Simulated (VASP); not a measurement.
Calculation: PBE GGA, VASP's PBE PAW potentials (set 64) (plane waves; VASP).

VASP ran on this input.

File KPOINTS:
```
Regular mesh
0
gamma
  5 5 5
0 0 0
```

### POSCAR
```
ZnCu2SnS4
1
   -2.7862990000     2.7862990000     5.5735460000
    2.7862990000    -2.7862990000     5.5735460000
    2.7862990000     2.7862990000    -5.5735460000
Zn Cu Sn S
1 2 1 4
Direct
  0.7500000000   0.2500000000   0.5000000000
  0.0000000000   0.0000000000   0.0000000000
  0.2500000000   0.7500000000   0.5000000000
  0.5000000000   0.5000000000   0.0000000000
  0.3643200000   0.3712400000   0.4775800000
  0.6287600000   0.1063400000   0.9930800000
  0.8936600000   0.8867400000   0.5224200000
  0.1132600000   0.6356800000   0.0069200000
```

**INCAR**
```
# general
SYSTEM  = ZnCu2SnS4
PREC    = Accurate
ENCUT   = 300
LREAL   = .FALSE.
LASPH   = .TRUE.

# electronic loop
EDIFF   = 1E-6
NELM    = 100
ALGO    = Normal
LMAXMIX = 4

# smearing
ISMEAR  = -1
SIGMA   = 0.05

# functional
GGA     = PE

# ions
ISIF    = 2

# output
LWAVE   = .FALSE.
LCHARG  = .FALSE.
```

POTCAR, in this order: Zn Cu Sn_d S (PBE.64 set). Program: vasp_std.

Question: What will the output report for the number of irreducible k-points (NKPTS), largest plane-wave count, number of space-group operations, FFT grid (NGX, NGY, NGZ)?

Answer: 
- number of irreducible k-points (NKPTS) = 21
- largest plane-wave count = 2055
- number of space-group operations = 4
- FFT grid (NGX, NGY, NGZ) = 40 × 40 × 40

The structure comes from a computed database's ZnCu2SnS4 entry (kesterite type, space group I-4). The cell was not relaxed at this level: its lattice was scaled by 1.03, which puts its volume 9.3 % above the entry's.
